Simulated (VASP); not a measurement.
All values below come from PBE GGA, VASP's PBE PAW potentials (set 64) (plane waves; VASP).

The input files of a VASP run:

**INCAR**
```
# general
SYSTEM  =  Al
PREC    =  Accurate
ENCUT   =  520
LREAL   =  .False.   # projection in real space or not
LASPH   =  .True.
ICHARG  =  11   # fixed density

# electronic loop
EDIFF   =  1E-7   # SCF stop (eV)
NELM    =  100   # most electronic steps
ALGO    =  Normal   # blocked Davidson

# smearing
ISMEAR  =  0   # Gaussian
SIGMA   =  0.05

# functional
GGA     =  PE   # PBE

# output
LWAVE   =  .False.
LCHARG  =  .False.
LORBIT  =  11   # lm-projected
```

**KPOINTS**
```
k-points along high-symmetry lines
15
Line-mode
Reciprocal
  0.000000   0.000000   0.000000 ! GAMMA
  0.500000   0.000000   0.500000 ! X

  0.500000   0.000000   0.500000 ! X
  0.625000   0.250000   0.625000 ! U

  0.375000   0.375000   0.750000 ! K
  0.000000   0.000000   0.000000 ! GAMMA

  0.000000   0.000000   0.000000 ! GAMMA
  0.500000   0.500000   0.500000 ! L

  0.500000   0.500000   0.500000 ! L
  0.500000   0.250000   0.750000 ! W

  0.500000   0.250000   0.750000 ! W
  0.500000   0.000000   0.500000 ! X
```

POSCAR:
```
Al
1.0
  0.0000000000   2.0178986749   2.0178986749
  2.0178986749   0.0000000000   2.0178986749
  2.0178986749   2.0178986749   0.0000000000
Al
1
Direct
  0.0000000000   0.0000000000   0.0000000000
```

POTCAR, in this order: Al (PBE.64 set). Program: vasp_std. Read from the step before: CHGCAR.

The resulting files:

**OSZICAR**
```
       N       E                     dE             d eps       ncg     rms          rms(c)
DAV:   1    -0.136729302712E+01   -0.13673E+01   -0.77776E+02   935   0.302E+02
DAV:   2    -0.337488975405E+01   -0.20076E+01   -0.18646E+01  1090   0.282E+01
DAV:   3    -0.339613149002E+01   -0.21242E-01   -0.20971E-01  1245   0.359E+00
DAV:   4    -0.339622200514E+01   -0.90515E-04   -0.90512E-04  1250   0.227E-01
DAV:   5    -0.339622245738E+01   -0.45224E-06   -0.45327E-06  1310   0.122E-02
DAV:   6    -0.339622246384E+01   -0.64621E-08   -0.53930E-08  1295   0.117E-03
   1 F= -.33962225E+01 E0= -.33952913E+01  d E =-.186231E-02
```

### OUTCAR
```
 val. band max:        7.1457117247   @ k =   0.5000   0.1429   0.6429

 cond. band min:       7.1911938103   @ k =   0.5000   0.2500   0.7500



 k-point     1 :       0.0000    0.0000    0.0000
  band No.  band energies     occupation
      1      -3.1201      2.00000
      2      20.6839      0.00000
      3      20.6839      0.00000
      4      20.6839      0.00000
      5      22.2059      0.00000

 k-point     2 :       0.0357    0.0000    0.0357
  band No.  band energies     occupation
      1      -3.0737      2.00000
      2      20.1456      0.00000
      3      20.1456      0.00000
      4      20.3281      0.00000
      5      22.0911      0.00000

 k-point     3 :       0.0714    0.0000    0.0714
  band No.  band energies     occupation
      1      -2.9347      2.00000
      2      19.2675      0.00000
      3      19.2675      0.00000
      4      19.5467      0.00000
      5      21.7731      0.00000

 k-point     4 :       0.1071    0.0000    0.1071
  band No.  band energies     occupation
      1      -2.7033      2.00000
      2      18.3968      0.00000
      3      18.3968      0.00000
      4      18.6557      0.00000
      5      21.3126      0.00000

 k-point     5 :       0.1429    0.0000    0.1429
  band No.  band energies     occupation
      1      -2.3800      2.00000
      2      17.5838      0.00000
      3      17.5838      0.00000
      4      17.7763      0.00000
      5      20.7723      0.00000

 k-point     6 :       0.1786    0.0000    0.1786
  band No.  band energies     occupation
      1      -1.9654      2.00000
      2      16.8413      0.00000
      3      16.8413      0.00000
      4      16.9514      0.00000
      5      19.9161      0.00000

 k-point     7 :       0.2143    0.0000    0.2143
  band No.  band energies     occupation
      1      -1.4604      2.00000
      2      16.1740      0.00000
      3      16.1740      0.00000
      4      16.1989      0.00000
...
```

The density is held fixed in this step, so its total energy and stress have no physical meaning. Al is a metal: the "val. band max" and "cond. band min" come from filling levels at the path's k-points alone, so they neither show a real gap nor fix the Fermi level, which has to come from a run on a dense regular mesh.

The compound is Al in the fcc structure. It was relaxed first.
